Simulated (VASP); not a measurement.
Take GaN (zinc blende), without spin-orbit terms, in VASP with PAW potentials, and its band gap.  Each level is run at its own equilibrium cell, so the gaps differ partly through the lattice constant.

Question: One run gives 1.68 eV. Which level is it?
A) PBE-D4 (own cell)
B) RPBE (own cell)
C) PBE-D3(BJ) (own cell)
D) AM05 (own cell)

Answer: C, PBE-D3(BJ) (own cell).  The others give 1.83 (AM05 (own cell)), 1.46 (RPBE (own cell)), 1.75 (PBE-D4 (own cell)).

Only levels that ran to the end are used. Left out are those held back, those with too coarse a band path, GW runs whose mesh misses a band edge, hybrids' fits of cells that aren't cubic and levels without matching references; a question may draw on a part of the rest.

The compound is GaN in the zinc blende structure, a metastable form; wurtzite is the usual one.
